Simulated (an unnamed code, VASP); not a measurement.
**Y (zigzag Y chain): VASP beside the unnamed code**

One calculation is typed for both programs; each brings its own data sets. How far apart do they land? Of the first pair: The structure shown is the start of the unnamed-code relaxation below; VASP solves that cell, so the two are compared at the walk's first step.

Calculated with the unnamed code; plane waves, with VASP 6.6.1 beside it; PBE.

## 1. The starting structure

The cell holds 2 atoms: 2 Y. Its edges and angles: a = 13.500 Å, b = 12.000 Å, c = 6.375 Å, α = 90.0°, β = 90.0°, γ = 90.0°. Vacuum lies along a and b. The structure's axis is c.

Coordinates:

```cif
data_structure
_symmetry_space_group_name_H-M 'P 1'
_symmetry_Int_Tables_number 1
_cell_length_a 13.5000
_cell_length_b 12.0000
_cell_length_c 6.3749
_cell_angle_alpha 90.000
_cell_angle_beta 90.000
_cell_angle_gamma 90.000
_cell_volume 1032.73
loop_
_atom_site_label
_atom_site_type_symbol
_atom_site_fract_x
_atom_site_fract_y
_atom_site_fract_z
_atom_site_occupancy
Y1 Y 0.43723 0.50000 0.00000 1
Y2 Y 0.56277 0.50000 0.50000 1
```

## 2. The unnamed code: relaxation, PBE

The unnamed code runs on its default PAW (the set named soft_2) files.

The two programs are compared at the cell with which this relaxation starts, whose forces are those of its first step.

input.yaml

```yaml
crystal:
  lattice:
    - [13.5, 0.0, 0.0]
    - [0.0, 12.0, 0.0]
    - [0.0, 0.0, 6.3748816204]
  atoms:
    - { symbol: "Y", position: [0.437229913, 0.5, 0.0] }
    - { symbol: "Y", position: [0.562770087, 0.5, 0.5] }
kpoints:
  mp_grid: { grid: [1, 1, 13] }
scf:
  occupations: { method: fermi_dirac, width: 0.05 }
hamiltonian:
  xc: pbe
relax:
  cell: { fix: [a, b, alpha, beta, gamma] }
  max_steps: 60
```

Run with:

```console
$ dft run input.yaml --threads 8 --pin off --max-ram 16384MiB --backend cpu --events-out ev --progress --plain --runs-dir out
```

Numbers of over 12 decimals in the logs are rounded to 6 here.

Log:

```text
Engine: dft, aarch64-unknown-linux-gnu
Pseudopotentials: kind: paw
Pseudopotential: Y, paw, valence charge 11, recommended cutoff 420 eV (normal), Y.paw
Functional definition: PBE
  parameter kappa = 0.804
  parameter beta = 0.066725
  exchange = pbe_x(kappa = kappa, mu = beta*pi^2/3)
  correlation = pbe_c(beta = beta)
Crystal: 2 atoms, lattice volume = 1032.731 Å³
Basis set: ecut = 420 eV, 20161 PW (Γ), exchange–correlation on 192×162×90 points (8 copies of the dense FFT grid, shifted against one another)
Bands: 15, of which v1, the nominal top of the filled ones, is band 11 counted from 1 (10 counted from 0)
Symmetry: 8 space group operations
Space group: Pmma (ITA 51), of the structure as read, at distance tolerance 1.0e-4 Å
k-points: 7 of 13
Non-local potential: Y, projectors of the file, l = 0: 3, l = 1: 2, l = 2: 2, l = 3: 1
PAW form: soft (Blöchl's): semilocal exchange-correlation on the pseudo side does not see the compensation charge
PAW one-centre angular grid: Y, 590 points (default); XC on 64 Gauss nodes
Initial density: superposition of atomic densities (neutral atoms: chi_scale 0, normalization atom), corrected by the library's trained network
Initial wavefunctions: pseudopotential atomic-orbital guess
Functional: x = pbe(κ = 0.804, μ = 0.219515), c = pbe(β = 0.066725)
SCF iter   1: F=—  HF=-7690.810515 eV  |F-HF|=—  |Δ(HF+E_count)|=         —  Δρ=2.51e-3  dr2=2.16e-1  ethr=1.77e-3  ⟨swp⟩=7.0  Hψ=596  notcnv=0
preconditioner: auto → LDOS  [metal: Δε(μ)=0.003 eV  Ē_g=1.079 eV  σ=0.050 eV  W_gap=0.01  n_scr=48 (ndim 8)  ℏωp=2.8 eV  f_vac=0.729  D(μ)=21.79/eV (n_scr^D=124)  β→1.0]
SCF iter   2: F=—  HF=-7690.786197 eV  |F-HF|=—  |Δ(HF+E_count)|=   2.43e-2  Δρ=2.07e-3  dr2=4.50e-2  ethr=9.80e-4  ⟨swp⟩=8.1  Hψ=979  notcnv=0
automatic band count: the SCF goes on with 19 bands, as 15 were too few: the levels above may hold too much charge
SCF iter   3: F=—  HF=-7690.787019 eV  |F-HF|=—  |Δ(HF+E_count)|=   8.23e-4  Δρ=6.85e-4  dr2=1.61e-2  ethr=2.05e-4  ⟨swp⟩=3.0  Hψ=303  notcnv=0
SCF iter   4: F=—  HF=-7690.786356 eV  |F-HF|=—  |Δ(HF+E_count)|=   6.64e-4  Δρ=2.83e-4  dr2=4.07e-3  ethr=7.33e-5  ⟨swp⟩=1.0  Hψ=133  notcnv=0
SCF iter   5: F=—  HF=-7690.786233 eV  |F-HF|=—  |Δ(HF+E_count)|=   1.23e-4  Δρ=8.67e-5  dr2=1.49e-4  ethr=1.85e-5  ⟨swp⟩=2.1  Hψ=153  notcnv=0
SCF iter   6: F=—  HF=-7690.786265 eV  |F-HF|=—  |Δ(HF+E_count)|=   3.23e-5  Δρ=2.47e-5  dr2=1.35e-5  ethr=6.76e-7  ⟨swp⟩=2.3  Hψ=183  notcnv=0
SCF iter   7: F=—  HF=-7690.786302 eV  |F-HF|=—  |Δ(HF+E_count)|=   3.68e-5  Δρ=1.48e-5  dr2=3.28e-6  ethr=6.15e-8  ⟨swp⟩=2.0  Hψ=192  notcnv=0
SCF iter   8: F=—  HF=-7690.786302 eV  |F-HF|=—  |Δ(HF+E_count)|=   2.03e-7  Δρ=2.43e-6  dr2=1.27e-7  ethr=1.49e-8  ⟨swp⟩=2.3  Hψ=201  notcnv=0
SCF iter   9: F=-7690.786302 eV  HF=-7690.786302 eV  |F-HF|=3.65e-9  |Δ(HF+E_count)|=   7.96e-8  Δρ=8.68e-7  dr2=3.15e-8  ethr=4.55e-10  ⟨swp⟩=4.1  Hψ=403  notcnv=0
SCF 1 converged in 9 iterations: F = -7690.786302 eV  dr2 = 3.15e-8
  greatest PAW one-centre occupation: 0.994 electrons in one spin orbital (limit 2), on the Y atom at site 1 (counted from 0), in its partial waves of l = 0
relax step   1: F+E_penalty+E_count = -7690.78630179 eV  Δ(F+E_penalty+E_count) = +0.000e0 eV  max|allowed force component| = 3.949e-1 eV/Å  Δτ_max = 0.0000 Å  P = -0.231 GPa  Ω = 1032.731 Å³  fix = [a, b, alpha, beta, gamma]  reactions: a -0.102, b -0.002 GPa  (9 SCF iters, dr2 threshold 1.00e-7 eV, accepted)
[...]
relax step   6: F+E_penalty+E_count = -7691.43162665 eV  Δ(F+E_penalty+E_count) = -3.104e-2 eV  max|allowed force component| = 1.738e-2 eV/Å  Δτ_max = 0.1773 Å  P = -0.014 GPa  Ω = 979.603 Å³  energy of the carried Pulay correction = +6.142e-5 eV  fix = [a, b, alpha, beta, gamma]  reactions: a -0.001, b -0.004 GPa  (7 SCF iters, dr2 threshold 2.00e-7 eV, accepted)
[...]
relax step   7: F+E_penalty+E_count = -7691.43204723 eV  Δ(F+E_penalty+E_count) = -4.206e-4 eV  max|allowed force component| = 9.890e-3 eV/Å  Δτ_max = 0.0098 Å  P = +0.008 GPa  Ω = 971.410 Å³  energy of the carried Pulay correction = +7.118e-5 eV  fix = [a, b, alpha, beta, gamma]  reactions: a -0.001, b -0.004 GPa  (7 SCF iters, dr2 threshold 1.89e-8 eV, accepted)
[...]
relax step   8: F+E_penalty+E_count = -7691.43252497 eV  Δ(F+E_penalty+E_count) = -4.777e-4 eV  max|allowed force component| = 1.748e-3 eV/Å  Δτ_max = 0.0169 Å  P = -0.002 GPa  Ω = 975.196 Å³  energy of the carried Pulay correction = +6.666e-5 eV  fix = [a, b, alpha, beta, gamma]  reactions: a -0.001, b -0.004 GPa  (9 SCF iters, accepted)
[...]
relax step   9: F+E_penalty+E_count = -7691.43245927 eV  Δ(F+E_penalty+E_count) = +6.570e-5 eV  max|allowed force component| = 1.749e-3 eV/Å  Δτ_max = 0.0000 Å  P = -0.002 GPa  Ω = 975.196 Å³  fix = [a, b, alpha, beta, gamma]  reactions: a -0.001, b -0.004 GPa  stress off target by 2.25e-4 GPa on what of the cell is left free  SCF on the basis re-selected at this cell (its energy is not comparable with the rows above)  (4 SCF iters)
basis re-selected at this cell: Δ(F+E_penalty+E_count) = +6.570e-5 eV, ΔP = +0.000 GPa vs the last step (what re-selecting the basis moved, of the pressure what is left beyond the Pulay correction that the steps carried, after the strain that the cell walked since its last selection, with what the two solves' SCF thresholds leave and, on support functions, any second-order correction that the steps lacked; it is no m [...]
SCF converged after 4 iterations
Free energy (F): -7691.432459 eV
Harris-Foulkes:  -7691.432459 eV  (|F-HF|=0.00e0)
Internal energy: -7691.384673 eV  (E = F + TS)
E sigma→0 (E₀):  -7691.408566 eV
Entropy (-TS):   -0.047787 eV (-23.893 meV/atom)
Fermi energy:    -1.959169 eV
--- Per-component energies (eV) ---
  E_band       = -504.056153
  E_kinetic    = 609.146986
  E_local      = -4149.414205  (includes V_loc(G=0)·N_el)
  E_nonlocal   = 102.672016
  E_hartree    = 1716.172276
  E_xc         = -341.865052
  E_vxc        = -391.685535  (∫ρ·V_xc dr)
  E_paw        = -5651.200366  (= ΣΔE_a)
  E_vpaw       = -107.120152  (= ΣTr[D̂ρ^β])
  E_aug_tail   = 0.000006  (compensation charges beyond the density's cutoff)
  E_ewald      = 23.103666
  E_smearing   = -0.047787  (= −TS)
  E_closure    = 0.000000  (closes the sum)
  Σ components = -7691.432459   (vs F -7691.432459, Δ=0.00e0)
--- Forces (eV/Å), atoms counted from 1 ---
  atom   1  Y     -0.00174883     0.00000000     0.00000000
  atom   2  Y      0.00174883     0.00000000     0.00000000
  max |Σ_I F_I| component: 2.17e-19 eV/Å
--- Stress (GPa, compression-positive) ---
       -0.001006       0.000000       0.000000
        0.000000      -0.003910       0.000000
        0.000000       0.000000       0.000225
  P = ⅓ Tr σ = -0.0016 GPa (-0.016 kbar)
--- Relaxed structure (8 steps of the walk, 8 accepted, 1 SCFs on fresh bases) ---
  F+E_penalty+E_count = -7691.43245927 eV   max|allowed force component| = 1.749e-3 eV/Å   (the final SCF, on the basis selected at the relaxed cell)
  cell:  # Å, volume = 975.1960 Å³
    - [13.5, 0.0, 0.0]
    - [0.0, 12.0, 0.0]
    - [0.0, 0.0, 6.019729]
  atoms:
    - { symbol: Y, position: [0.500185, 0.5, 0.0] }
    - { symbol: Y, position: [0.499815, 0.5, 0.5] }
```

Run time: 12 s. Hardware: 8 threads of Arm Neoverse V1, shared host; peak memory 1.2 GiB.

## 3. VASP: single point, PBE, start cell, pair 1

The same cell, functional, mesh and smearing now go to VASP, with its own data sets.

Lines of VASP's logs that name or quote its potential files are left out.

INCAR

```
ALGO     = Normal         # electronic algorithm
EDIFF    = 1E-6           # SCF threshold, eV
ENCUT    = 520            # plane-wave cutoff, eV
GGA      = PE             # functional
ISIF     = 2              # what is computed and relaxed
ISMEAR   = -1             # smearing method
LASPH    = T              # aspherical terms in the spheres
LCHARG   = T              # write CHGCAR
LELF     = T              # ELF
LREAL    = F              # projectors in reciprocal space
LVHAR    = T            
LWAVE    = F              # write WAVECAR
NBANDS   = 18             # bands
NELM     = 80             # most SCF steps
PREC     = Accurate       # precision mode
SIGMA    = 0.05           # smearing width, eV
```

POSCAR

```
Y
1.0
   13.5000000000      0.0000000000      0.0000000000
    0.0000000000     12.0000000000      0.0000000000
    0.0000000000      0.0000000000      6.3748816204
Y
2
Direct
    0.4372299130      0.5000000000      0.0000000000
    0.5627700870      0.5000000000      0.5000000000
```

KPOINTS

```
k-points
0
Gamma
  1 1 13
```

PAW data sets: Y_sv (PBE family, release 64).

Run with:

```console
$ mpirun -np 1 vasp_std > vasp.out
```

Log:

```text
[banner, memory and clock lines left out]
POSCAR found type information on POSCAR Y
 POSCAR found :  1 types and       2 ions
 LDA part: xc-table for (Slater+PW92), standard interpolation
 POSCAR, INCAR and KPOINTS ok, starting setup
 FFT: planning ... GRIDC
 FFT: planning ... GRID_SOFT
 FFT: planning ... GRID
 WAVECAR not read
 entering main loop
N       E                     dE             d eps       ncg     rms          rms(c)
DAV:   1     0.601382074701E+02    0.60138E+02   -0.90107E+03   372   0.753E+02
DAV:   2     0.530407882776E+01   -0.54834E+02   -0.54374E+02   358   0.140E+02
DAV:   3    -0.642513541580E+01   -0.11729E+02   -0.11548E+02   500   0.311E+01
DAV:   4    -0.707966849482E+01   -0.65453E+00   -0.63725E+00   362   0.931E+00
DAV:   5    -0.710908027448E+01   -0.29412E-01   -0.28952E-01   440   0.171E+00    0.177E+01
DAV:   6    -0.645162187024E+01    0.65746E+00   -0.94968E-01   368   0.485E+00    0.767E+00
DAV:   7    -0.630692142768E+01    0.14470E+00   -0.83775E-01   390   0.396E+00    0.161E+00
DAV:   8    -0.631866376611E+01   -0.11742E-01   -0.96777E-02   360   0.172E+00    0.703E-01
DAV:   9    -0.631964012121E+01   -0.97636E-03   -0.14124E-02   388   0.699E-01    0.373E-01
DAV:  10    -0.632026057483E+01   -0.62045E-03   -0.21747E-03   408   0.336E-01    0.897E-02
DAV:  11    -0.632055911007E+01   -0.29854E-03   -0.94079E-04   392   0.136E-01    0.673E-02
DAV:  12    -0.632089321804E+01   -0.33411E-03   -0.15101E-04   376   0.608E-02    0.386E-02
DAV:  13    -0.632140788208E+01   -0.51466E-03   -0.46423E-04   374   0.720E-02    0.320E-02
DAV:  14    -0.632181960982E+01   -0.41173E-03   -0.12529E-04   336   0.556E-02    0.122E-02
DAV:  15    -0.632205613016E+01   -0.23652E-03   -0.60317E-05   256   0.386E-02    0.876E-03
DAV:  16    -0.632216525627E+01   -0.10913E-03   -0.32090E-05   296   0.288E-02    0.332E-03
DAV:  17    -0.632221722668E+01   -0.51970E-04   -0.13643E-05   272   0.200E-02    0.325E-03
DAV:  18    -0.632226038696E+01   -0.43160E-04   -0.62733E-06   232   0.144E-02    0.194E-03
DAV:  19    -0.632228975630E+01   -0.29369E-04   -0.55603E-06   280   0.875E-03    0.104E-03
DAV:  20    -0.632230162453E+01   -0.11868E-04   -0.17625E-06   288   0.387E-03    0.823E-04
DAV:  21    -0.632230315266E+01   -0.15281E-05   -0.65759E-07   264   0.168E-03    0.269E-04
DAV:  22    -0.632230349792E+01   -0.34526E-06   -0.40631E-08   216   0.653E-04
   1 F= -.63223035E+01 E0= -.62404399E+01  d E =-.163727E+00
```

[end of part 1 of 2]

[Lines on the potential files, build, host, timing and source positions are cut from VASP's logs without a mark.]

[Logs are printed without paths, hosts, clocks, repeated set-up lines and the standing remarks that a program may print on its own settings, such as how far it seeks lower states.]

[Hosts, paths, dates, database ids (printed as entryN), source tags and the programs' standing remarks are cut or masked in the printed files.]

[VASP runs that did not converge can be left out without a line of their own.]
